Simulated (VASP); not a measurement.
# Band-edge properties of SnMo (Fm-3m), part 2 of 3

Aim: the gap of SnMo, the masses at its band edges and their response to strain. The cell is generated by rule, not measured, and may not be a known phase.

VASP 6.6.1, plane waves and PAW; the level of theory is named at each step.

Still holding for the runs below: The k-mesh is coarse for a metal.

So far. Step 3 (Bands on a dense mesh): At -20.5 GPa the cell is away from the equilibrium volume of this level: left free, it would shrink.

The structure was built from a prototype and need not be the compound's stable phase.

## Step 4: Bands with spin-orbit coupling

This step: LDA, spin-orbit coupling; plane waves and PAW (Mo_sv, Sn_d); invented cell (VASP 6.6.1).

Spin-orbit coupling can split and shift the band edges, more so for heavy elements, so the bands are solved again with spinors.

File INCAR:

```
SYSTEM = SnMo
PREC = Accurate
ENCUT = 400
EDIFF = 1E-06
NELM = 100
ISMEAR = 0
SIGMA = 0.02
LREAL = .FALSE.
ALGO = Normal
GGA = CA
LNONCOLLINEAR = .TRUE.
MAGMOM = 0 0 0 0 0 0
NBANDS = 40
GGA_COMPAT = .FALSE.
LASPH = .TRUE.
LSORBIT = .TRUE.
LMAXMIX = 4
LORBIT = 11
LWAVE = .FALSE.
LCHARG = .FALSE.
KPAR = 4
ISIF = 2
```

File POSCAR:

```
SnMo
1.0
    0.0000000000      2.9500000000      2.9500000000
    2.9500000000      0.0000000000      2.9500000000
    2.9500000000      2.9500000000      0.0000000000
Mo Sn
1 1
Direct
    0.0000000000      0.0000000000      0.0000000000
    0.5000000000      0.5000000000      0.5000000000
```

File KPOINTS:

```
Automatic mesh
0
Gamma
8 8 8
0 0 0
```

File KPOINTS_OPT:

```
Line mode
16
Line-mode
Reciprocal
  0.00000000   0.00000000   0.00000000 GAMMA
  0.50000000   0.00000000   0.50000000 X

  0.50000000   0.00000000   0.50000000 X
  0.50000000   0.25000000   0.75000000 W

  0.50000000   0.25000000   0.75000000 W
  0.37500000   0.37500000   0.75000000 K

  0.37500000   0.37500000   0.75000000 K
  0.00000000   0.00000000   0.00000000 GAMMA

  0.00000000   0.00000000   0.00000000 GAMMA
  0.50000000   0.50000000   0.50000000 L

  0.50000000   0.50000000   0.50000000 L
  0.62500000   0.25000000   0.62500000 U

  0.62500000   0.25000000   0.62500000 U
  0.50000000   0.25000000   0.75000000 W

  0.50000000   0.25000000   0.75000000 W
  0.50000000   0.50000000   0.50000000 L

  0.50000000   0.50000000   0.50000000 L
  0.37500000   0.37500000   0.75000000 K

  0.62500000   0.25000000   0.62500000 U
  0.50000000   0.00000000   0.50000000 X
```

PAW data sets: Mo_sv and Sn_d (LDA family, release 64).

Run with:

```console
$ mpirun -np 4 vasp_ncl
```

Log:

```text
[... set-up lines as in an earlier step ...]
 entering main loop
       N       E                     dE             d eps       ncg     rms          rms(c)
DAV:   1     0.317720907470E+03    0.31772E+03   -0.12072E+04  2600   0.164E+03
DAV:   2     0.190121865029E+02   -0.29871E+03   -0.28973E+03  2368   0.544E+02
DAV:   3    -0.135564151864E+02   -0.32569E+02   -0.31519E+02  2712   0.154E+02
DAV:   4    -0.149165709289E+02   -0.13602E+01   -0.13545E+01  2648   0.343E+01
DAV:   5    -0.149537068491E+02   -0.37136E-01   -0.37129E-01  2904   0.610E+00    0.768E+00
DAV:   6    -0.143360856442E+02    0.61762E+00   -0.52837E+00  2624   0.138E+01    0.344E+00
DAV:   7    -0.140906707348E+02    0.24541E+00   -0.81667E-01  2592   0.814E+00    0.143E+00
DAV:   8    -0.140822900021E+02    0.83807E-02   -0.47795E-02  2864   0.182E+00    0.577E-01
DAV:   9    -0.140816163820E+02    0.67362E-03   -0.27919E-03  2960   0.373E-01    0.235E-01
DAV:  10    -0.140814385105E+02    0.17787E-03   -0.26778E-04  2736   0.205E-01    0.732E-02
DAV:  11    -0.140813963636E+02    0.42147E-04   -0.14565E-04  2968   0.149E-01    0.258E-02
DAV:  12    -0.140813957970E+02    0.56660E-06   -0.73337E-06  2784   0.303E-02
   1 F= -.14081396E+02 E0= -.14080737E+02  d E =-.131782E-02  mag=    -0.0000    -0.0000     0.0000
 Start KPOINTS_OPT (optional k-point list driver)
k-point batch [1-29\160]
       N       E                     dE             ncg
DAV:   1    -0.106903416232E+04   -0.17651E+05     2528
DAV:   2    -0.975209678214E+04   -0.86831E+04     2448
DAV:   3    -0.106633126763E+05   -0.91122E+03     2680
DAV:   4    -0.106999774304E+05   -0.36665E+02     2544
DAV:   5    -0.107010093767E+05   -0.10319E+01     2824
DAV:   6    -0.107010500980E+05   -0.40721E-01     2904
DAV:   7    -0.107010520885E+05   -0.19905E-02     3080
DAV:   8    -0.107010521101E+05   -0.21571E-04     2544
DAV:   9    -0.107010521108E+05   -0.77311E-06     1512
[...]
k-point batch [146-160\160]
       N       E                     dE             ncg
DAV:   1     0.101359641750E+05   -0.13230E+05     1352
DAV:   2     0.568324962455E+04   -0.44527E+04     1312
DAV:   3     0.521784768945E+04   -0.46540E+03     1384
DAV:   4     0.519961998513E+04   -0.18228E+02     1280
DAV:   5     0.519909743864E+04   -0.52255E+00     1448
DAV:   6     0.519907613428E+04   -0.21304E-01     1432
DAV:   7     0.519907519978E+04   -0.93450E-03     1624
DAV:   8     0.519907518906E+04   -0.10714E-04     1264
DAV:   9     0.519907518882E+04   -0.24096E-06      720
```

The job ended after 1.7 min (4 MPI ranks of Intel Xeon Platinum 8259CL at 2.50GHz (Skylake/Cascade Lake), shared host; peak memory 1.1 GiB).

Parts of OUTCAR (step 4):

```text
The static configuration has the point symmetry O_h .

 Found     29 irreducible k-points:

   k-points           NKPTS =     29   k-points in BZ     NKDIM =     29   number of bands    NBANDS=     40

   NELECT =      28.0000    total number of electrons

 E-fermi :   7.0125

 k-point     1 :       0.0000    0.0000    0.0000
  band No.  band energies     occupation
    ...
     26       6.2974      1.00000
     27       6.5520      1.00000
     28       6.5520      1.00000
     29       6.5520      1.00000
     30       6.5520      1.00000
     31       9.1098      0.00000
     32       9.1098      0.00000
     33       9.9021      0.00000
     34       9.9021      0.00000
     35       9.9021      0.00000
    ...

 k-point     2 :       0.1250    0.0000    0.0000
  band No.  band energies     occupation
    ...
     26       6.1030      1.00000
     27       6.3862      1.00000
     28       6.3862      1.00000
     29       6.4492      1.00000
     30       6.4492      1.00000
     31       8.7430      0.00000
     32       8.7430      0.00000
     33      10.0137      0.00000
     34      10.0137      0.00000
     35      10.4118      0.00000
    ...

  Total       -6.5334125     -6.5334125     -6.5334125      0.0000000      0.0000000      0.0000000
  in kB     -203.8706087   -203.8706087   -203.8706087      0.0000000      0.0000000      0.0000000
  external PRESSURE =    -203.8706087 kB  Pullay stress =       0.0000000 kB

 POSITION                                       TOTAL-FORCE (eV/Angst)
 -----------------------------------------------------------------------------------
      0.00000      0.00000      0.00000         0.000000     -0.000000     -0.000000
      2.95000      2.95000      2.95000        -0.000000      0.000000      0.000000
 -----------------------------------------------------------------------------------
    total drift:                                0.000000      0.000000      0.000000

  FREE ENERGIE OF THE ION-ELECTRON SYSTEM (eV)
  ---------------------------------------------------
  free  energy   TOTEN  =       -14.0813957970 eV

  energy  without entropy=      -14.0800779789  energy(sigma->0) =      -14.08073689

 Spin-Orbit-Coupling matrix elements
 Ion:    1  E_soc:     -0.2239888
 Ion:    2  E_soc:     -0.1200731

 total charge
# of ion       s       p       d       tot
------------------------------------------
    1        2.197   6.049   3.881  12.126
    2        1.156   1.166   9.982  12.305
--------------------------------------------------
tot          3.352   7.215  13.863  24.430

 magnetization (x)
# of ion       s       p       d       tot
------------------------------------------
    1       -0.000  -0.000   0.000  -0.000
    2        0.000  -0.000   0.000   0.000
--------------------------------------------------
tot          0.000  -0.000   0.000   0.000

 magnetization (y)
# of ion       s       p       d       tot
------------------------------------------
    1       -0.000   0.000   0.000   0.000
    2        0.000   0.000   0.000   0.000
--------------------------------------------------
tot          0.000   0.000   0.000   0.000

 magnetization (z)
# of ion       s       p       d       tot
------------------------------------------
    1       -0.000   0.000   0.000   0.000
    2       -0.000   0.000   0.000   0.000
--------------------------------------------------
tot         -0.000   0.000   0.000   0.000

[... 7 parts as in an earlier step ...]

[... 5 further parts left out ...]
```

This step gave:

| Quantity | Value |
| --- | --- |
| bands | 40 |
| irreducible k-points | 29 |
| free energy (TOTEN) | -14.08 eV |
| energy at zero smearing | -14.08 eV |
| Fermi energy | 7.013 eV |
| pressure | -20.39 GPa |

The spin moment in the PAW sphere vanishes on all atoms.

On-site spin-orbit energy by atom:

```
atom  on-site spin-orbit energy (eV)
 Mo1                          -0.224
 Sn2                          -0.120
```

Electronic bands along the path, in eV, zero at the Fermi level; # counts the bands kept:

```
          point     #7     #8     #9    #10    #11    #12   #13   #14
              Γ  -0.71  -0.71  -0.46  -0.46  -0.46  -0.46  2.10  2.10
0.53 of the way  -0.86  -0.86  -0.69  -0.69  -0.25  -0.25  1.89  1.89
              X  -0.06  -0.06  -0.03  -0.03   0.34   0.34  0.38  0.38
0.53 of the way  -1.63  -1.63   0.37   0.37   0.43   0.43  0.54  0.54
              W  -2.29  -2.29   0.38   0.38   0.55   0.55  0.68  0.68
0.53 of the way  -1.80  -1.80   0.06   0.06   0.26   0.26  0.75  0.75
              K  -1.51  -1.51  -0.26  -0.26   0.21   0.21  0.81  0.81
0.47 of the way  -1.80  -1.80  -0.40  -0.40   0.04   0.04  1.33  1.33
              Γ  -0.71  -0.71  -0.46  -0.46  -0.46  -0.46  2.10  2.10
0.47 of the way  -1.46  -1.46  -0.42  -0.42  -0.39  -0.39  0.99  0.99
              L  -2.15  -2.15   0.04   0.04   0.08   0.08  0.63  0.63
0.47 of the way  -2.01  -2.01   0.02   0.02   0.09   0.09  0.56  0.56
              U  -1.51  -1.51  -0.26  -0.26   0.21   0.21  0.81  0.81
0.47 of the way  -1.80  -1.80   0.06   0.06   0.26   0.26  0.75  0.75
              W  -2.29  -2.29   0.38   0.38   0.55   0.55  0.68  0.68
0.47 of the way  -1.95  -1.95   0.03   0.03   0.14   0.14  0.52  0.52
              L  -2.15  -2.15   0.04   0.04   0.08   0.08  0.63  0.63
0.47 of the way  -2.01  -2.01   0.02   0.02   0.09   0.09  0.56  0.56
              K  -1.51  -1.51  -0.26  -0.26   0.21   0.21  0.81  0.81
      jump to U  -1.51  -1.51  -0.26  -0.26   0.21   0.21  0.81  0.81
0.47 of the way  -0.93  -0.93  -0.23  -0.23   0.32   0.32  0.53  0.53
              X  -0.06  -0.06  -0.03  -0.03   0.34   0.34  0.38  0.38
```

Of the projections kept (Mo, Sn), the largest for each band there; the rest of the weight can lie on other orbitals:

```
point       #7       #8       #9      #10      #11      #12      #13      #14
    Γ  Mo 0.97  Mo 0.97  Mo 0.94  Mo 0.94  Mo 0.94  Mo 0.94  Sn 0.93  Sn 0.93
    X  Mo 0.96  Mo 0.96  Sn 0.86  Sn 0.86  Mo 1.00  Mo 1.00  Sn 0.86  Sn 0.86
    W  Mo 0.64  Mo 0.64  Mo 0.99  Mo 0.99  Mo 0.82  Mo 0.82  Mo 0.83  Mo 0.83
    K  Mo 0.72  Mo 0.72  Mo 0.85  Mo 0.85  Mo 1.00  Mo 1.00  Mo 0.93  Mo 0.93
    Γ  Mo 0.97  Mo 0.97  Mo 0.94  Mo 0.94  Mo 0.94  Mo 0.94  Sn 0.93  Sn 0.93
    L  Mo 0.76  Mo 0.76  Mo 1.00  Mo 1.00  Mo 0.99  Mo 0.99  Mo 0.96  Mo 0.96
```

## Step 5: Orbitals for bands with HSE06

This step: PBE; plane waves and PAW (Mo_sv, Sn_d); invented cell (VASP 6.6.1).

The hybrid starts from PBE orbitals, which saves many expensive cycles.

File INCAR:

```
SYSTEM = SnMo
PREC = Accurate
ENCUT = 400
EDIFF = 1E-05
NELM = 100
ISMEAR = 0
SIGMA = 0.02
LREAL = .FALSE.
ALGO = Normal
GGA = PE
NBANDS = 20
LASPH = .TRUE.
LORBIT = 11
LWAVE = .TRUE.
LCHARG = .FALSE.
KPAR = 4
```

POSCAR is that of step 4.

File KPOINTS:

```
Automatic mesh
0
Gamma
4 4 4
0 0 0
```

Run with:

```console
$ mpirun -np 4 vasp_std
```

Log:

```text
[banner, memory and clock lines left out]
running    4 mpi-ranks, on    1 nodes
 distrk:  each k-point on    1 cores,    4 groups
 distr:  one band on    1 cores,    1 groups

 POSCAR found type information on POSCAR MoSn
 POSCAR found :  2 types and       2 ions
|                                                                             |
|               ----> ADVICE to this user running VASP <----                  |
|                                                                             |
|     You enforced a specific xc type in the INCAR file but a different       |
|     [... a line on the potential file left out ...]
|     I HOPE YOU KNOW WHAT YOU ARE DOING!                                     |
|                                                                             |

 LDA part: xc-table for (Slater+PW92), standard interpolation
 POSCAR, INCAR and KPOINTS ok, starting setup
 FFT: planning ... GRIDC
 FFT: planning ... GRID_SOFT
 FFT: planning ... GRID
 WAVECAR not read
 entering main loop
       N       E                     dE             d eps       ncg     rms          rms(c)
DAV:   1     0.250850063396E+03    0.25085E+03   -0.12623E+04   324   0.159E+03
DAV:   2     0.438089830180E+01   -0.24647E+03   -0.24070E+03   336   0.437E+02
DAV:   3    -0.125570541168E+02   -0.16938E+02   -0.16456E+02   360   0.113E+02
DAV:   4    -0.130369477662E+02   -0.47989E+00   -0.47720E+00   360   0.197E+01
DAV:   5    -0.130487781169E+02   -0.11830E-01   -0.11828E-01   360   0.325E+00    0.660E+00
DAV:   6    -0.126030699449E+02    0.44571E+00   -0.62040E+00   336   0.129E+01    0.315E+00
DAV:   7    -0.123859776019E+02    0.21709E+00   -0.95512E-01   336   0.708E+00    0.133E+00
DAV:   8    -0.123852341881E+02    0.74341E-03   -0.52108E-02   376   0.200E+00    0.376E-01
DAV:   9    -0.123845683716E+02    0.66582E-03   -0.45776E-03   336   0.513E-01    0.912E-02
DAV:  10    -0.123846016471E+02   -0.33276E-04   -0.56314E-04   360   0.294E-01    0.290E-02
DAV:  11    -0.123846059763E+02   -0.43292E-05   -0.14934E-05   236   0.396E-02
   1 F= -.12384606E+02 E0= -.12384365E+02  d E =-.482070E-03
 writing wavefunctions
```

It took 4.2 s on 4 MPI ranks; peak memory 0.56 GiB; 13 s of CPU time.

From OUTCAR (step 5):

```text
   k-points           NKPTS =      8   k-points in BZ     NKDIM =      8   number of bands    NBANDS=     20

   NELECT =      28.0000    total number of electrons

 E-fermi :   7.2528

 k-point     1 :       0.0000    0.0000    0.0000
  band No.  band energies     occupation
    ...
     11       6.5379      2.00000
     12       6.5379      2.00000
     13       6.5379      2.00000
     14       6.8302      2.00000
     15       6.8302      2.00000
     16       9.9853      0.00000
     17       9.9853      0.00000
     18       9.9853      0.00000
     19      13.7008      0.00000
     20      14.8772      0.00000

  Total       -4.9085907     -4.9085907     -4.9085907      0.0000000     -0.0000000     -0.0000000
  in kB     -153.1691685   -153.1691685   -153.1691685      0.0000000     -0.0000000     -0.0000000
  external PRESSURE =    -153.1691685 kB  Pullay stress =       0.0000000 kB

 POSITION                                       TOTAL-FORCE (eV/Angst)
 -----------------------------------------------------------------------------------
      0.00000      0.00000      0.00000        -0.000000     -0.000000      0.000000
      2.95000      2.95000      2.95000         0.000000      0.000000     -0.000000
 -----------------------------------------------------------------------------------
    total drift:                                0.000000      0.000000      0.000000

  FREE ENERGIE OF THE ION-ELECTRON SYSTEM (eV)
  ---------------------------------------------------
  free  energy   TOTEN  =       -12.3846059763 eV

  energy  without entropy=      -12.3841239065  energy(sigma->0) =      -12.38436494

[... 6 parts as in an earlier step ...]

[... 10 further parts left out ...]
```

The PAW data sets were made with LDA, a small mismatch for this functional.

Numbers from this step:

```
SCF cycles              : 11
bands                   : 20
irreducible k-points    : 8
free energy (TOTEN)     : -12.38 eV
energy at zero smearing : -12.38 eV
Fermi energy            : 7.253 eV
pressure                : -15.32 GPa
```

(Part 2 of 3 ends here.)

[Lines on the potential files, build, host, timing and source positions are cut from VASP's logs without a mark.]

[Logs are printed without paths, hosts, clocks, repeated set-up lines and the standing remarks that a program may print on its own settings, such as how far it seeks lower states.]

[Hosts, paths, dates, database ids (printed as entryN), source tags and the programs' standing remarks are cut or masked in the printed files.]

[In band tables of VASP the shares of atoms and orbitals are scaled to a sum of 1 inside the atoms' spheres.]
